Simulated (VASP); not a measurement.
# Li: single point with r2SCAN

Crystal: Li.

```
CELL_PARAMETERS angstrom
2.77305 0.00000 0.00000
0.00000 2.77305 0.00000
0.00000 0.00000 2.77305
ATOMIC_POSITIONS crystal
Li 0.00000 0.00000 0.00000
```

The cell was built by a generator and needn't be a form met in nature.

```
Program                : VASP 6.6.1
Task                   : single point
Functional             : r2SCAN
Potentials or basis    : VASP PAW PBE potentials, release 64 (Li_sv)
Cutoff                 : 520 eV
k mesh                 : 6 × 6 × 6
Occupations            : gaussian, width 0.1 eV
Spin                   : no spin polarisation
Dipole correction      : no
Further INCAR settings : ALGO = Normal; EDIFF = 1e-06; NBANDS = 8
```

| Property | Result |
| --- | --- |
| Band gap on the k mesh | none (metal or under the smearing width) |

Levels at points of the mesh, in eV from the Fermi level:
```
           k point  band 1  band 2  band 3  band 4  band 5
(0.00, 0.00, 0.00)  -48.63   -3.81   12.69   12.69   12.69
(0.50, 0.00, 0.00)  -48.61   -0.85    2.00   15.97   15.97
(0.50, 0.50, 0.00)  -48.59    3.27    3.27    5.69    8.72
(0.50, 0.50, 0.50)  -48.58    7.08    7.08    7.08   10.27
```

Wall time 17 s on 1 thread of AMD EPYC 9R45 96-Core Processor (Zen 5) (shared host), peak memory 0.1 GiB.

Caveat: the k mesh is coarse (spacing up to 0.38 Å⁻¹), so the values aren't converged.
